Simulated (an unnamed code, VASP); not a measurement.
## Si24H10O (Si(100), buckled dimers): VASP beside the unnamed code

Aim: how closely do two programs agree when they are given the same cell, functional and k mesh? The structure shown is the end of the VASP relaxation below.

Calculated with the unnamed code; plane waves, with VASP 6.6.1 beside it; single point at PBE with D3(BJ).

## (1) The structure

The cell holds 35 atoms: 24 Si, 10 H and 1 O. Its edges and angles: a = 7.707 Å, b = 7.707 Å, c = 25.112 Å, α = 90.0°, β = 90.0°, γ = 90.0°. It derives from Si. As first built, before any earlier steps moved the atoms (in the runner's words): six layers of Si with buckled dimers on top and H below. Vacuum lies along c.

## (2) VASP: relaxation, PBE with D3(BJ)

This run makes the geometry at which the two programs are then compared.

Lines of VASP's logs that name or quote its potential files are left out.

File INCAR:

```
SYSTEM = Si24H10O
PREC = Normal
ENCUT = 400
EDIFF = 1E-05
NELM = 120
ISMEAR = 0
SIGMA = 0.05
LREAL = Auto
ALGO = Fast
GGA = PE
IVDW = 12
LORBIT = 11
LWAVE = .FALSE.
LCHARG = .FALSE.
KPAR = 4
NCORE = 2
IBRION = 2
NSW = 70
ISIF = 2
EDIFFG = -0.05
POTIM = 0.25
MAXMIX = 40
IDIPOL = 3
LDIPOL = .TRUE.
DIPOL = 0.5 0.5 0.453
ISYM = 0
```

File POSCAR:

```
Si24H10O
1.0
    7.7074639149      0.0000000000      0.0000000000
    0.0000000000      7.7074639149      0.0000000000
    0.0000000000      0.0000000000     25.1115790000
Si H O
24 10 1
Selective dynamics
Direct
    0.0000000000      0.0000000000      0.3385995800  F F F
    0.5000000000      0.0000000000      0.3385995800  F F F
    0.0000000000      0.5000000000      0.3385995800  F F F
    0.5000000000      0.5000000000      0.3385995800  F F F
    0.2500000000      0.0000000000      0.3928574100  F F F
    0.7500000000      0.0000000000      0.3928574100  F F F
    0.2500000000      0.5000000000      0.3928574100  F F F
    0.7500000000      0.5000000000      0.3928574100  F F F
    0.2500000355      0.2489918865      0.4440446211  T T T
    0.7500000857      0.2502582506      0.4438217841  T T T
    0.2499999658      0.7481492932      0.4493623906  T T T
    0.7500000421      0.7506154233      0.4490069569  T T T
    0.9994578940      0.2507205287      0.4958402510  T T T
    0.5005422715      0.2507204322      0.4958401968  T T T
    0.9991026400      0.7479319682      0.5050674223  T T T
    0.5008973803      0.7479320232      0.5050673973  T T T
    0.0136386445      0.0103480084      0.5552786972  T T T
    0.4863612486      0.0103479948      0.5552786901  T T T
    0.9860630276      0.4854964752      0.5556036700  T T T
    0.5139370566      0.4854964428      0.5556035578  T T T
    0.2499999264      0.0799869074      0.6125599776  T T T
    0.7499999335      0.1263739924      0.5852254084  T T T
    0.2500001326      0.3835768571      0.5910635292  T T T
    0.7499999298      0.4179350450      0.6142289713  T T T
    0.0000000000      0.1430561400      0.2986670000  F F F
    0.0000000000      0.8569438600      0.2986670000  F F F
    0.5000000000      0.1430561400      0.2986670000  F F F
    0.5000000000      0.8569438600      0.2986670000  F F F
    0.0000000000      0.6430561400      0.2986670000  F F F
    0.0000000000      0.3569438600      0.2986670000  F F F
    0.5000000000      0.6430561400      0.2986670000  F F F
    0.5000000000      0.3569438600      0.2986670000  F F F
    0.2500009377      0.5419965139      0.6891834194  T T T
    0.2500004947      0.3269477153      0.6881167603  T T T
    0.2500024406      0.4367859086      0.6678508919  T T T
```

File KPOINTS:

```
Automatic mesh
0
Gamma
3 3 1
0 0 0
```

Potentials, in the order of the species: Si, H and O (PBE family, release 64).

The run is started by

```
> mpirun -np 8 vasp_std
```

Numbers of over 12 decimals in the logs are rounded to 6 here.

Output:

```text
[banner, memory and clock lines left out]
running    8 mpi-ranks, on    1 nodes
[...]
LDA part: xc-table for (Slater+PW92), standard interpolation
 POSCAR, INCAR and KPOINTS ok, starting setup
[...]
entering main loop
       N       E                     dE             d eps       ncg     rms          rms(c)
DAV:   1     0.557748381856E+03    0.55775E+03   -0.32007E+04   740   0.901E+02
DAV:   2    -0.955658739503E+02   -0.65331E+03   -0.63003E+03  1024   0.193E+02
DAV:   3    -0.169712870298E+03   -0.74147E+02   -0.73477E+02   952   0.683E+01
DAV:   4    -0.172272160196E+03   -0.25593E+01   -0.25469E+01   976   0.143E+01
[...]
RMM:  21    -0.165267293032E+03   -0.16817E-04   -0.33502E-06   378   0.354E-03    0.103E-03
RMM:  22    -0.165267340659E+03   -0.47627E-04   -0.51056E-06   339   0.349E-03    0.586E-04
RMM:  23    -0.165267343687E+03   -0.30281E-05   -0.51204E-07   216   0.235E-03
   1 F= -.17158887E+03 E0= -.17158887E+03  d E =-.171589E+03
[... from here on, the cycles between the ionic steps are left out ...]
   2 F= -.17158855E+03 E0= -.17158855E+03  d E =0.315864E-03
   3 F= -.17158938E+03 E0= -.17158938E+03  d E =-.507900E-03
   4 F= -.17158963E+03 E0= -.17158963E+03  d E =-.249805E-03
 trial-energy change:   -0.000250  1 .order   -0.000257   -0.000299   -0.000215
 step:   3.1623(harm=  3.1623)  dis= 0.00466  next Energy=  -171.589907 (dE=-0.531E-03)
 reached required accuracy - stopping structural energy minimisation
```

From OUTCAR (step 2):

```text
 Edisp (eV)   -6.32145

 Edisp (eV)   -6.32127

  Total      -4.84017     4.66626    -5.52408     0.00000     0.77906    -0.00004
  in kB      -5.19845     5.01167    -5.93299     0.00000     0.83673    -0.00005
  external pressure =       -2.04 kB  Pullay stress =        0.00 kB

 POSITION                                       TOTAL-FORCE (eV/Angst)
 -----------------------------------------------------------------------------------
      0.00000      0.00000      8.50277        -0.013520     -0.162693     -0.318452
      3.85373      0.00000      8.50277         0.013527     -0.162692     -0.318444
      0.00000      3.85373      8.50277        -0.008495      0.147221     -0.319567
      3.85373      3.85373      8.50277         0.008501      0.147219     -0.319554
      1.92687      0.00000      9.86527         0.000001     -0.451205     -0.311033
      5.78060      0.00000      9.86527         0.000000     -0.315965     -0.373927
      1.92687      3.85373      9.86527         0.000011      0.263368     -0.340667
      5.78060      3.85373      9.86527        -0.000006      0.379823     -0.365783
      1.92687      1.91918     11.15056         0.000007      0.001670     -0.002469
      5.78060      1.92903     11.14561         0.000001      0.002988      0.011807
      1.92687      5.76700     11.28436         0.000010      0.012620      0.005693
      5.78060      5.78560     11.27577        -0.000011      0.005113      0.012851
      7.70365      1.93222     12.45167         0.008693     -0.004215      0.003002
      3.85755      1.93222     12.45167        -0.008699     -0.004220      0.003007
[...]
-----------------------------------------------------------------------------------
    total drift:                               -0.000065     -0.009274     -0.047116

  FREE ENERGIE OF THE ION-ELECTRON SYSTEM (eV)
  ---------------------------------------------------
  free  energy   TOTEN  =      -171.5896264054 eV

  energy  without entropy=     -171.5896264054  energy(sigma->0) =     -171.58962641

 reached required accuracy - stopping structural energy minimisation

[... 3 further parts left out ...]
[key lines of the parts left out:]
E-fermi :  -0.9133
```

## (3) the unnamed code: single point, PBE with D3(BJ)

The unnamed code runs on its default PAW (the set named soft_2) files.

The same cell, functional, mesh and smearing now go to the unnamed code, which takes its cutoff from its data sets.

File input.yaml:

```yaml
crystal:
  lattice:
    - [7.70746391, 0.0, 0.0]
    - [0.0, 7.70746391, 0.0]
    - [0.0, 0.0, 25.111579]
  atoms:
    - { symbol: Si, position: [0.0, 0.0, 0.33859958] }
    - { symbol: Si, position: [0.5, 0.0, 0.33859958] }
    - { symbol: Si, position: [0.0, 0.5, 0.33859958] }
    - { symbol: Si, position: [0.5, 0.5, 0.33859958] }
    - { symbol: Si, position: [0.25, 0.0, 0.39285741] }
    - { symbol: Si, position: [0.75, 0.0, 0.39285741] }
    - { symbol: Si, position: [0.25, 0.5, 0.39285741] }
    - { symbol: Si, position: [0.75, 0.5, 0.39285741] }
    - { symbol: Si, position: [0.25000003, 0.24900305, 0.44404043] }
    - { symbol: Si, position: [0.75000009, 0.25028095, 0.44384336] }
    - { symbol: Si, position: [0.24999998, 0.74823617, 0.44936883] }
    - { symbol: Si, position: [0.75000004, 0.75064932, 0.44902685] }
    - { symbol: Si, position: [0.99950498, 0.25069453, 0.49585376] }
    - { symbol: Si, position: [0.50049518, 0.25069445, 0.49585371] }
    - { symbol: Si, position: [0.99912788, 0.74798578, 0.50509903] }
    - { symbol: Si, position: [0.50087213, 0.74798583, 0.50509901] }
    - { symbol: Si, position: [0.01360457, 0.01043159, 0.55528519] }
    - { symbol: Si, position: [0.48639531, 0.01043159, 0.55528519] }
    - { symbol: Si, position: [0.98612316, 0.48542958, 0.55560902] }
    - { symbol: Si, position: [0.51387691, 0.48542952, 0.55560891] }
    - { symbol: Si, position: [0.24999993, 0.08002451, 0.61256039] }
    - { symbol: Si, position: [0.74999993, 0.12643236, 0.5852104] }
    - { symbol: Si, position: [0.25000014, 0.3836399, 0.59112031] }
    - { symbol: Si, position: [0.74999993, 0.41792427, 0.61418876] }
    - { symbol: H, position: [0.0, 0.14305614, 0.298667] }
    - { symbol: H, position: [0.0, 0.85694386, 0.298667] }
    - { symbol: H, position: [0.5, 0.14305614, 0.298667] }
    - { symbol: H, position: [0.5, 0.85694386, 0.298667] }
    - { symbol: H, position: [0.0, 0.64305614, 0.298667] }
    - { symbol: H, position: [0.0, 0.35694386, 0.298667] }
    - { symbol: H, position: [0.5, 0.64305614, 0.298667] }
    - { symbol: H, position: [0.5, 0.35694386, 0.298667] }
    - { symbol: H, position: [0.25000086, 0.5424427, 0.68919102] }
    - { symbol: H, position: [0.25000048, 0.32701854, 0.68815268] }
    - { symbol: O, position: [0.25000253, 0.43660525, 0.66780652] }
hamiltonian:
  xc: pbe
  pseudopotentials: { kind: paw }
  dispersion: d3bj
kpoints:
  mp_grid: { grid: [3, 3, 1] }
scf:
  occupations: { method: gaussian, width: 0.05 }
  n_extra_bands: 12
efield:
  axis: 3
  dipole_correction: true
  ramp_width: 0.04
output:
  forces: true
  eigenvalues: true
```

The run is started by

```
> dft run input.yaml --threads 8 --pin off --max-ram 18432MiB --backend cpu --events-out ev --progress --plain --runs-dir out
```

Output:

```text
Warning: the atoms were moved onto the symmetric positions of the space group found under crystal.symmetry.tolerance 1.0e-5 (fractional; no operation is sought that the atoms, as they stand in a round, miss by more than twice it, and no atom is moved by as much as it), and the run uses the moved positions. Before a round's move an operation carried an atom to 3.72e-5 Å from where it should land, the largest such dist [...]
scf.n_extra_bands = 12 over 56 filled bands (N_el = 112.0): the run solves 68 bands
Engine: dft, aarch64-unknown-linux-gnu
Pseudopotentials: kind: paw
Pseudopotential: Si, paw, valence charge 4, recommended cutoff 420 eV (normal), Si.paw
Pseudopotential: H, paw, valence charge 1, recommended cutoff 420 eV (normal), H.paw
Pseudopotential: O, paw, valence charge 6, recommended cutoff 420 eV (normal), O.paw
Functional definition: PBE
  parameter kappa = 0.804
  parameter beta = 0.066725
  exchange = pbe_x(kappa = kappa, mu = beta*pi^2/3)
  correlation = pbe_c(beta = beta)
Crystal: 35 atoms, lattice volume = 1491.753 Å³
Basis set: ecut = 420 eV, 29095 PW (Γ), exchange–correlation on 108×108×360 points (8 copies of the dense FFT grid, shifted against one another)
Bands: 68, of which v1, the nominal top of the filled ones, is band 56 counted from 1 (55 counted from 0)
Symmetry: 2 space group operations
Space group: Pm (ITA 6), of the structure as read, at distance tolerance 1.1e-4 Å
k-points: 4 of 9 (time reversal used)
Non-local potential: Si, projectors of the file, l = 0: 2, l = 1: 2, l = 2: 2
Non-local potential: H, projectors of the file, l = 0: 2, l = 1: 1
Non-local potential: O, projectors of the file, l = 0: 2, l = 1: 2, l = 2: 1
PAW form: soft (Blöchl's): semilocal exchange-correlation on the pseudo side does not see the compensation charge
PAW one-centre angular grid: Si, 110 points (default); XC on 64 Gauss nodes
PAW one-centre angular grid: H, 110 points (default); XC on 64 Gauss nodes
PAW one-centre angular grid: O, 110 points (default); XC on 64 Gauss nodes
Initial density: superposition of atomic densities (neutral atoms: chi_scale 0, normalization atom), corrected by the library's trained network
Initial wavefunctions: pseudopotential atomic-orbital guess
Functional: x = pbe(κ = 0.804, μ = 0.219515), c = pbe(β = 0.066725)
SCF iter   1: F=—  HF=-15985.765373 eV  |F-HF|=—  |Δ(HF+E_count)|=         —  Δρ=2.32e-3  dr2=2.86e-1  ethr=1.77e-3  p=0.207 e·Å  D=2.51e-2 V/Å  ΔV_dip=-0.63 eV  dr2_dipole=4.69e-2  V_vac-E_F(+/−)=4.00/4.63 eV  ⟨swp⟩=10.2  Hψ=1615  notcnv=0  defer=2
efield: sawtooth ramp at fractional position 0.9739 (placed from the atoms, in the widest stretch of the axis that holds none; the zero of the levels goes with the place), width 0.0400; the density the first Hamiltonian is built on has a dipole p = 0.207 e·Å; the dipole correction subtracts the counter field D = 2.51e-2 V/Å, which shifts the + side's vacuum level by -0.63 eV against the − side's; the planar-averaged density in the ramp window peaks in size at 1.6e-5 e/Å³
preconditioner: auto → Resta (q_TF=auto, 1.772 Å⁻¹)  ε∞=3.0  [insulator: Δε(μ)=0.612 eV  Ē_g=7.103 eV  σ=0.050 eV  W_gap=1.00  n_scr=130 (ndim 8)  ℏωp=10.1 eV  f_vac=0.554  D(μ)=0.00/eV (n_scr^D=0)  ε∞_Penn≈3.0  vacuum switching on, ρ_ref=3.7e-3 e/Å³]
SCF iter   2: F=—  HF=-15985.726566 eV  |F-HF|=—  |Δ(HF+E_count)|=   3.88e-2  Δρ=1.14e-3  dr2=7.78e-2  ethr=2.55e-4  p=0.393 e·Å  D=4.76e-2 V/Å  ΔV_dip=-1.20 eV  dr2_dipole=5.18e-3  V_vac-E_F(+/−)=3.78/4.98 eV  ⟨swp⟩=4.8  Hψ=639  notcnv=0  defer=29
SCF iter   3: F=—  HF=-15985.721888 eV  |F-HF|=—  |Δ(HF+E_count)|=   4.68e-3  Δρ=6.09e-4  dr2=2.06e-2  ethr=6.94e-5  p=0.367 e·Å  D=4.45e-2 V/Å  ΔV_dip=-1.12 eV  dr2_dipole=9.35e-3  V_vac-E_F(+/−)=3.69/4.81 eV  ⟨swp⟩=3.0  Hψ=365  notcnv=0  defer=29
SCF iter   4: F=—  HF=-15985.722782 eV  |F-HF|=—  |Δ(HF+E_count)|=   8.94e-4  Δρ=3.67e-4  dr2=1.55e-2  ethr=1.84e-5  p=0.450 e·Å  D=5.46e-2 V/Å  ΔV_dip=-1.37 eV  dr2_dipole=2.67e-3  V_vac-E_F(+/−)=3.54/4.91 eV  ⟨swp⟩=2.2  Hψ=351  notcnv=0  defer=29
SCF iter   5: F=—  HF=-15985.721645 eV  |F-HF|=—  |Δ(HF+E_count)|=   1.14e-3  Δρ=1.41e-4  dr2=5.40e-4  ethr=1.38e-5  p=0.447 e·Å  D=5.42e-2 V/Å  ΔV_dip=-1.36 eV  dr2_dipole=1.13e-5  V_vac-E_F(+/−)=3.53/4.89 eV  ⟨swp⟩=2.2  Hψ=339  notcnv=0  defer=28
SCF iter   6: F=—  HF=-15985.721922 eV  |F-HF|=—  |Δ(HF+E_count)|=   2.77e-4  Δρ=4.38e-5  dr2=5.95e-5  ethr=4.82e-7  p=0.449 e·Å  D=5.45e-2 V/Å  ΔV_dip=-1.37 eV  dr2_dipole=1.74e-6  V_vac-E_F(+/−)=3.52/4.89 eV  ⟨swp⟩=2.0  Hψ=464  notcnv=0  defer=28
SCF iter   7: F=—  HF=-15985.722182 eV  |F-HF|=—  |Δ(HF+E_count)|=   2.60e-4  Δρ=1.47e-5  dr2=6.18e-6  ethr=5.31e-8  p=0.450 e·Å  D=5.46e-2 V/Å  ΔV_dip=-1.37 eV  dr2_dipole=3.16e-8  V_vac-E_F(+/−)=3.52/4.89 eV  ⟨swp⟩=2.0  Hψ=468  notcnv=0  defer=28
SCF iter   8: F=—  HF=-15985.722184 eV  |F-HF|=—  |Δ(HF+E_count)|=   1.71e-6  Δρ=5.11e-6  dr2=6.82e-7  ethr=5.52e-9  p=0.450 e·Å  D=5.46e-2 V/Å  ΔV_dip=-1.37 eV  dr2_dipole=3.42e-9  V_vac-E_F(+/−)=3.52/4.89 eV  ⟨swp⟩=2.0  Hψ=468  notcnv=0  defer=28
SCF iter   9: F=-15985.722185 eV  HF=-15985.722184 eV  |F-HF|=5.00e-8  |Δ(HF+E_count)|=   2.99e-7  Δρ=1.73e-6  dr2=6.97e-8  ethr=8.93e-11  p=0.450 e·Å  D=5.46e-2 V/Å  ΔV_dip=-1.37 eV  dr2_dipole=7.83e-12  V_vac-E_F(+/−)=3.52/4.89 eV  ⟨swp⟩=18.5  Hψ=1817  notcnv=0
SCF 1 converged in 9 iterations: F = -15985.722185 eV  dr2 = 6.97e-8
  greatest PAW one-centre occupation: 0.861 electrons in one spin orbital (limit 2), on the O atom at site 34 (counted from 0), in its partial waves of l = 0
SCF converged after 9 iterations
Free energy (F): -15985.722185 eV
Harris-Foulkes:  -15985.722184 eV  (|F-HF|=5.00e-8)
Internal energy: -15985.722185 eV  (E = F + TS)
E sigma→0 (E₀):  -15985.722185 eV
Fermi energy:    -0.684117 eV
Dipole field:    D = 0.054565 V/Å  (p = 0.449831 e·Å, saw-weighted, corrected)
Work function:   Φ+ = 3.5154 eV   Φ− = 4.8856 eV
Levels:          The Fermi level and band energies are counted from a zero that moves with the ramp; work functions are not
--- Per-component energies (eV) ---
  E_band       = -679.554430
  E_kinetic    = 1272.297697
  E_local      = -32108.165483  (includes V_loc(G=0)·N_el)
  E_nonlocal   = 687.991718
  E_hartree    = 15444.559569
  E_xc         = -1481.263049
  E_vxc        = -1322.068573  (∫ρ·V_xc dr)
  E_paw        = -12470.083996  (= ΣΔE_a)
  E_vpaw       = -101.759467  (= ΣTr[D̂ρ^β])
  E_aug_tail   = -0.009482  (compensation charges beyond the density's cutoff)
  E_efield     = 0.012273  (sawtooth field / dipole correction)
  E_vefield    = 3.026689  (∫n·V_field dr)
  E_ewald      = 12675.260477
  E_disp       = -6.321908  (pairwise vdW)
  E_smearing   = -0.000000  (= −TS)
  E_closure    = 0.000000  (closes the sum)
  Σ components = -15985.722185   (vs F -15985.722185, Δ=0.00e0)
--- Forces (eV/Å), atoms counted from 1 ---
  atom   1  Si    -0.01318300    -0.16216078    -0.30968950
  atom   2  Si     0.01318300    -0.16216078    -0.30968950
  atom   3  Si    -0.00843599     0.14661784    -0.31075320
  atom   4  Si     0.00843599     0.14661784    -0.31075320
  atom   5  Si     0.00000000    -0.45367269    -0.31237189
  atom   6  Si     0.00000000    -0.31841694    -0.37535343
  atom   7  Si     0.00000000     0.26460921    -0.34237070
  atom   8  Si     0.00000000     0.38158072    -0.36753061
  atom   9  Si     0.00000000    -0.00380014    -0.00016816
  atom  10  Si     0.00000000     0.00867991     0.01304226
  atom  11  Si     0.00000000     0.02010240     0.00824605
  atom  12  Si     0.00000000     0.00423900     0.01689253
  atom  13  Si     0.00757721    -0.00370451     0.00071468
  atom  14  Si    -0.00757721    -0.00370451     0.00071468
  atom  15  Si     0.00761669     0.01460294     0.02119786
  atom  16  Si    -0.00761669     0.01460294     0.02119786
  atom  17  Si     0.00176872     0.00951758     0.00957483
  atom  18  Si    -0.00176872     0.00951758     0.00957483
  atom  19  Si     0.01120884    -0.00509458     0.00316119
  atom  20  Si    -0.01120884    -0.00509458     0.00316119
  atom  21  Si     0.00000000     0.01117254     0.00768490
  atom  22  Si     0.00000000     0.00841098    -0.01486527
  atom  23  Si     0.00000000    -0.01231499     0.01275622
  atom  24  Si     0.00000000    -0.00069146    -0.02500660
[...]
atom  28  H      0.00247969    -0.09150883     0.30016460
  atom  29  H      0.01146109     0.09308094     0.29970202
  atom  30  H     -0.00297628    -0.11057830     0.33016950
  atom  31  H     -0.01146109     0.09308094     0.29970202
  atom  32  H      0.00297628    -0.11057830     0.33016950
  atom  33  H      0.00000000    -0.10793450    -0.09316286
  atom  34  H      0.00000000     0.14569165    -0.02285127
  atom  35  O      0.00000000     0.04385225     0.14000895
  max |Σ_I F_I| component: 9.19e-5 eV/Å
--- Band table (eV) ---
  k-point 0: bands = [... 52 lower, -1.4127, -1.4007, -1.2275, -1.1376, -0.4145, 0.2703, 0.3556, 0.4848, ... 8 higher]
  k-point 1: bands = [... 52 lower, -1.3734, -1.2160, -1.1482, -1.0418, -0.3317, 0.5093, 0.7880, 0.9031, ... 8 higher]
  k-point 2: bands = [... 52 lower, -1.5062, -1.4410, -1.3356, -1.0654, 0.0097, 0.7038, 0.8147, 0.9643, ... 8 higher]
  k-point 3: bands = [... 52 lower, -1.8820, -1.8332, -1.2058, -0.9600, 0.1804, 0.8344, 1.0553, 1.2976, ... 8 higher]
```

Run time: 18 s. Hardware: 8 threads of Arm Neoverse N1, shared host; peak memory 2.3 GiB.

The column dr2 measures how far the density is from self-consistency, as an energy; F and HF (Harris–Foulkes) agree once it is small.

## (4) Differences

Known differences besides the potentials themselves: the cutoff is 420 eV in the unnamed code and 400 eV in VASP (PREC = Normal, projectors in real space); VASP leaves aspherical gradient terms in its spheres out (LASPH is not set), the unnamed code keeps them. Total energies have different zeros and are not compared.

Compared:

```tsv
quantity	unnamed code	VASP	difference
gap on the k mesh (eV)	0.545	0.550	-0.005
```

Forces on 10 of the 35 atoms, those with the largest forces and the largest differences (eV/Å; atoms numbered as in POSCAR):

```tsv
atom	unnamed code x, y, z	VASP x, y, z
Si1	-0.013, -0.162, -0.310	-0.014, -0.163, -0.318
Si2	0.013, -0.162, -0.310	0.014, -0.163, -0.318
Si5	0.000, -0.454, -0.312	0.000, -0.451, -0.311
Si6	0.000, -0.318, -0.375	0.000, -0.316, -0.374
Si7	0.000, 0.265, -0.342	0.000, 0.263, -0.341
Si8	0.000, 0.382, -0.368	0.000, 0.380, -0.366
H27	-0.007, 0.113, 0.333	-0.007, 0.113, 0.339
H33	0.000, -0.108, -0.093	0.000, 0.016, -0.047
H34	0.000, 0.146, -0.023	0.000, 0.025, 0.017
O35	0.000, 0.044, 0.140	0.000, 0.032, 0.031
```

The forces differ by 21 meV/Å r.m.s., which is 14.0 % of the r.m.s. force of 0.15 eV/Å (both taken over all components, held atoms included). A gap on the mesh is an upper bound, since the band edges may lie between its points.

## (5) What the set-up changes

Further runs change the set-up of one program: the unnamed code's method, potentials or start, or VASP's data sets, cutoff or form of LDA. The table gives the unnamed code less VASP for each quantity, since a change that brings one quantity closer may part another.

```tsv
run	r.m.s. force difference (meV/Å)	gap on the k mesh (eV)
as above	21	-0.0050
The unnamed code's larger PAW set (cutoff 1000 eV)	25	-0.0019
```

The further unnamed-code run took 88 s on 8 threads of Arm Neoverse N1, shared host.

## (6) Results

* r.m.s. force difference (single point, PBE with D3(BJ)): 21 meV/Å

The r.m.s. force difference is 21 meV/Å (single point, PBE with D3(BJ)), beyond the 12 meV/Å picked in this series as the mark of a large difference. Single point, PBE with D3(BJ), the unnamed code's larger PAW set (cutoff 1000 eV): the difference in gap on the k mesh goes from -0.0050 to -0.0019 eV. 1 further run of this series is not shown here. Such differences can come from data sets, numerical settings and the points named under the comparisons, not from the functional's error against experiment.

[Lines on the potential files, build, host, timing and source positions are cut from VASP's logs without a mark.]

[Logs are printed without paths, hosts, clocks, repeated set-up lines and the standing remarks that a program may print on its own settings, such as how far it seeks lower states.]

[Hosts, paths, dates, database ids (printed as entryN), source tags and the programs' standing remarks are cut or masked in the printed files.]
